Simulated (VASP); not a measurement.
# Li24F in VASP: single point with PBE

Aim: the single point of Li24F with PBE.

All numbers are computed with VASP 6.6.1; they aren't measurements. Logs are shortened: lines on timing, memory, paths and dates and some standing lists are left out, and cuts for length are marked.

**1. The cell of the first run**

The cell holds a slab with vacuum, 25 atoms: a = 6.980 Å, b = 9.067 Å, c = 18.403 Å, α = 90.00°, β = 90.00°, γ = 54.74°.

**2. Single point, PBE**

The input, INCAR:

```
PREC = Accurate
ENCUT = 520
EDIFF = 1E-7
ISMEAR = -1
SIGMA = 0.1
LREAL = Auto
LASPH = True
NELM = 60
ALGO = Normal
ISIF = 2
LWAVE = False
LCHARG = False
GGA = PE
NBANDS = 58
```

The input, KPOINTS:

```
regular mesh
0
Gamma
  3 2 1
```

The input, POSCAR:

```
Li24F
1.0
    6.9800000000      0.0000000000      0.0000000000
    5.2350000000      7.4034080000      0.0000000000
    0.0000000000      0.0000000000     18.4034080000
Li F
24 1
Direct
   -0.2500000338      0.3333333784      0.0543377618
    0.2499999662      0.3333333784      0.0543377618
   -0.2499999662      0.6666666216      0.0543377618
    0.2500000338      0.6666666216      0.0543377618
   -0.2500000000      1.0000000000      0.0543377618
    0.2500000000      1.0000000000      0.0543377618
   -0.0080343251      0.0022064163      0.1812851185
    0.5070718805     -0.0010534338      0.1812813692
    0.0023477881      0.3333752510      0.1788267695
    0.4978495325      0.3352896396      0.1803840354
    0.0011549184      0.6658969761      0.1803751240
    0.4967686148      0.6676930408      0.1788385608
   -0.2504770085      0.3409374439      0.3066591253
    0.2501423907      0.3335534122      0.3084641171
   -0.2493164817      0.6585923672      0.3066184263
    0.2500421959      0.6659141304      0.3084769408
   -0.2498830488      0.9997506554      0.3160916717
    0.2500763646      0.9997182379      0.3047141051
   -0.0037324619     -0.0127515598      0.4448722758
    0.5038441140      0.0120401307      0.4448720041
    0.0392308029      0.2695382991      0.4392997210
    0.5017715841      0.3569202184      0.4305011333
   -0.0015406462      0.6423718644      0.4304949931
    0.4611151359      0.7296434291      0.4392720631
    0.2502306098     -0.0003773938      0.4618811364
```

Potentials or basis: VASP PAW PBE potentials, release 64 (Li_sv, F).

Command:

```console
cat potpaw_PBE.64/Li_sv/POTCAR potpaw_PBE.64/F/POTCAR > POTCAR
mpirun -np 1 vasp_std > vasp.out
```

OUTCAR:

```text
PREC = Accurate
   ENCUT = 520
   EDIFF = 1E-7
   ISMEAR = -1
   LREAL = Auto
   LASPH = True
   NELM = 60
   ISIF = 2
   GGA = PE

 ion  position               nearest neighbor table
   1  0.750  0.333  0.054-
   2  0.250  0.333  0.054-
   3  0.750  0.667  0.054-
   4  0.250  0.667  0.054-
   5  0.750  0.000  0.054-
   6  0.250  0.000  0.054-
[... 10 lines left out ...]
  17  0.750  1.000  0.316-
  18  0.250  1.000  0.305-
  19  0.996  0.987  0.445-  25 1.87
  20  0.504  0.012  0.445-  25 1.86
  21  0.039  0.270  0.439-  25 2.04
  22  0.502  0.357  0.431-
  23  0.998  0.642  0.430-
  24  0.461  0.730  0.439-  25 2.04
  25  0.250  1.000  0.462-  20 1.86  19 1.87  21 2.04  24 2.04

  LATTYP: Found a simple monoclinic cell.
 ALAT       =     6.9800000000
 B/A-ratio  =     2.6365914040
 C/A-ratio  =     1.0897247360
 COS(beta)  =    -0.2294157338

  Lattice vectors:

 A1 = (   6.9800000000,   0.0000000000,   0.0000000000)
 A2 = (   0.0000000000,   0.0000000000, -18.4034080000)
 A3 = (  -1.7450000000,   7.4034080000,   0.0000000000)

Analysis of symmetry for initial positions (statically):
=====================================================================
 Subroutine PRICEL returns:
 Original cell was already a primitive cell.

 Routine SETGRP: Setting up the symmetry group for a
 simple monoclinic supercell.

 Subroutine GETGRP returns: Found  1 space group operations
 (whereof  1 operations were pure point group operations)
 out of a pool of  4 trial point group operations.

The static configuration has the point symmetry C_1 .

Analysis of symmetry for dynamics (positions and initial velocities):
=====================================================================
 Subroutine PRICEL returns:
 Original cell was already a primitive cell.

 Routine SETGRP: Setting up the symmetry group for a
 simple monoclinic supercell.

 Subroutine GETGRP returns: Found  1 space group operations
 (whereof  1 operations were pure point group operations)
 out of a pool of  4 trial point group operations.

The dynamic configuration has the point symmetry C_1 .

 Subroutine INISYM returns: Found  1 space group operations
 (whereof  1 operations are pure point group operations),
[... 139 lines left out ...]
   NELM   =     60;   NELMIN=  2; NELMDL= -5     # of ELM steps
   EDIFF  = 0.1E-06   stopping-criterion for ELM
   LREAL  =      T    real-space projection
   EDIFFG = 0.1E-05   stopping-criterion for IOM
   NSW    =      0    number of steps for IOM
   IBRION =     -1    ionic relax: 0-MD 1-quasi-New 2-CG
   NFREE  =      0    steps in history (QN), initial steepest desc. (CG)
   ISIF   =      2    stress and relaxation
   ISYM   =      2    0-nonsym 1-usesym 2-fastsym
   POTIM  = 0.5000    time-step for ionic-motion
   TEBEG  =    0.0;   TEEND  =   0.0 temperature during run
   PSTRESS=    0.0 pullay stress
   NELECT =      79.0000    total number of electrons
   NUPDOWN=      -1.0000    fix difference up-down
   EMIN   =  10.00;   EMAX   =-10.00  energy-range for DOS
   EFERMI =   0.00;   METHOD = LEGACY
   ISMEAR =    -1;   SIGMA  =   0.10  broadening in eV -4-tet -1-fermi 0-gaus
   EFERMI_NEDOS =   21; number of points for ismear=-14 and -15
   IALGO  =     38    algorithm
   IMIX   =      4    mixing-type and parameters
     AMIX     =   0.40;   BMIX     =  1.00
     AMIX_MAG =   1.60;   BMIX_MAG =  1.00
  volume/ion in A,a.u.               =      38.04       256.71
  Fermi-wavevector in a.u.,A,eV,Ry     =   0.714313  1.349856  6.942284  0.510244
  Thomas-Fermi vector in A             =   1.802180
   LORBIT       =      0    0 simple, 1 ext, 2 COOP (PROOUT), +10 PAW based schemes
   GGA     = PE    functional components
   LHFCALC =     F    Hartree Fock is set to
   AEXX    =    0.0000 exact exchange contribution
   IVDW    =     0    specifies the selected vdW correction
   LEPSILON=     F    determine dielectric tensor
   LRPA    =     F    only Hartree local field effects (RPA)
 non-spin polarized calculation
  energy-cutoff  :      520.00
  volume of cell :      951.01
 maximum number of plane-waves:     25610
 NGX is ok and might be reduce to    54
   NGX = 25   NGY = 33   NGZ = 69

 number of electron      79.0000032 magnetization

 Free energy of the ion-electron system (eV)
  ---------------------------------------------------
  ext. energy  EPLUGINS =         0.00000000
  ---------------------------------------------------
  free energy    TOTEN  =       -49.97409604 eV

  energy without entropy =      -49.46284271  energy(sigma->0) =      -49.71846937

 E-fermi :  -0.9666     XC(G=0):  -4.4948

 val. band max:       -1.0410316764   @ k =   0.3333   0.5000   0.0000
 cond. band min:      -0.9606424526   @ k =   0.0000   0.5000   0.0000
 fundamental gap:      0.0803892237
 Fermi energy:        -0.9666393128

 k-point     1 :       0.0000    0.0000    0.0000
  band No.  band energies     occupation
      1     -48.3154      2.00000
      2     -48.3142      2.00000
      3     -48.0509      2.00000
      4     -48.0476      2.00000
      5     -47.9554      2.00000
      6     -47.9449      2.00000
[... 205 lines left out ...]
     50       0.2825      0.00001
     51       0.8512      0.00000
 [bands above 51 left out]

------------------------ aborting loop because EDIFF is reached ----------------------------------------

  FORCE on cell =-STRESS in cart. coord.  units (eV):
  Direction    XX          YY          ZZ          XY          YZ          ZX
  --------------------------------------------------------------------------------------
  -------------------------------------------------------------------------------------
  Total       -0.3604066     -2.6289945     -0.4393385     -0.4202752     -0.0002412      0.0003339
  in kB       -0.6071806     -4.4290940     -0.7401581     -0.7080419     -0.0004063      0.0005625
  external PRESSURE =      -1.9254776 kB  Pullay stress =       0.0000000 kB

 VOLUME and BASIS-vectors are now :
 -----------------------------------------------------------------------------
  energy-cutoff  :      520.00
  volume of cell :      951.01
      direct lattice vectors                 reciprocal lattice vectors
     6.980000000  0.000000000  0.000000000     0.143266476 -0.101304696  0.000000000
     5.235000000  7.403408000  0.000000000     0.000000000  0.135072929  0.000000000
     0.000000000  0.000000000 18.403408000     0.000000000  0.000000000  0.054337762

 POSITION                                       TOTAL-FORCE (eV/Angst)
 -----------------------------------------------------------------------------------
      6.98000      2.46780      1.00000         0.000080      0.014908      0.001850
      3.49000      2.46780      1.00000         0.008684     -0.004008     -0.008683
      8.72500      4.93560      1.00000        -0.000577     -0.015141      0.001716
      5.23500      4.93560      1.00000        -0.009134      0.003730     -0.008705
      5.23500      0.00000      1.00000        -0.000229     -0.000239     -0.014330
      1.74500      0.00000      1.00000        -0.000239     -0.000103      0.049158
[... 17 lines left out ...]
      7.03827      5.40185      8.08410         0.008495     -0.001651      0.010338
      6.97963      7.40061      8.50019        -0.004819     -0.000910     -0.007124
 -----------------------------------------------------------------------------------
    total drift:                                0.003682      0.002787      0.007527

  FREE ENERGIE OF THE ION-ELECTRON SYSTEM (eV)
  ---------------------------------------------------
  free  energy   TOTEN  =       -49.9740960353 eV

  energy  without entropy=      -49.4628427135  energy(sigma->0) =      -49.71846937
```

stdout:

```text
POSCAR found type information on POSCAR LiF
 POSCAR found :  2 types and      25 ions
 scaLAPACK will be used
 LDA part: xc-table for (Slater+PW92), standard interpolation
 -----------------------------------------------------------------------------
|                                                                             |
|           W    W    AA    RRRRR   N    N  II  N    N   GGGG   !!!           |
|           W    W   A  A   R    R  NN   N  II  NN   N  G    G  !!!           |
|           W    W  A    A  R    R  N N  N  II  N N  N  G       !!!           |
|           W WW W  AAAAAA  RRRRR   N  N N  II  N  N N  G  GGG   !            |
|           WW  WW  A    A  R   R   N   NN  II  N   NN  G    G                |
|           W    W  A    A  R    R  N    N  II  N    N   GGGG   !!!           |
|                                                                             |
|     Your reciprocal lattice and k-lattice belong to different lattice       |
|     classes:                                                                |
|                                                                             |
|        The reciprocal lattice is simple monoclinic,                         |
|        whereas your k-lattice is base centered orthorhombic.                |
|                                                                             |
|     Results are often still useful ...                                      |
|                                                                             |
 -----------------------------------------------------------------------------

 POSCAR, INCAR and KPOINTS ok, starting setup
 FFT: planning ... GRIDC
 FFT: planning ... GRID_SOFT
 FFT: planning ... GRID
 WAVECAR not read
 entering main loop
```

It took 23 min on 1 thread of Intel Xeon 8259CL, shared host; peak memory 0.98 GiB.

What came out:

* Free energy: -49.9741 eV
* Largest force: 0.049 eV/Å
* Band gap on the k mesh: zero (an odd number of electrons rules out a gap without spin polarisation)

Forces in eV/Å, atoms in the order of the input:
```
Li   0.000  0.015  0.002
Li   0.009 -0.004 -0.009
Li  -0.001 -0.015  0.002
Li  -0.009  0.004 -0.009
Li   0.000  0.000 -0.014
Li   0.000  0.000  0.049
Li   0.003  0.003 -0.006
Li  -0.003 -0.001 -0.005
Li   0.002  0.003  0.000
Li  -0.001 -0.003 -0.004
Li   0.002  0.003 -0.003
Li  -0.002 -0.003 -0.001
Li  -0.003  0.001  0.000
Li   0.005 -0.004  0.002
Li   0.004  0.000  0.000
Li  -0.005  0.004  0.003
Li   0.000  0.000  0.001
Li   0.000  0.000 -0.003
Li   0.001  0.000 -0.009
Li   0.005 -0.001 -0.009
Li  -0.009  0.002  0.010
Li  -0.002  0.005  0.000
Li   0.001 -0.005  0.000
Li   0.008 -0.002  0.010
F   -0.005 -0.001 -0.007
```

Caveat: the k points lie up to 0.37 Å⁻¹ apart, too coarse for converged energies and pressures of a metal; the cutoff is under 1.25 times the usual one of these potentials, so pressure, stress and relaxed cells hold a basis-set (Pulay) error; there is no dipole correction, which matters where the two faces differ.

The gap in the log of VASP goes by the Fermi energy; the results here count the filled bands.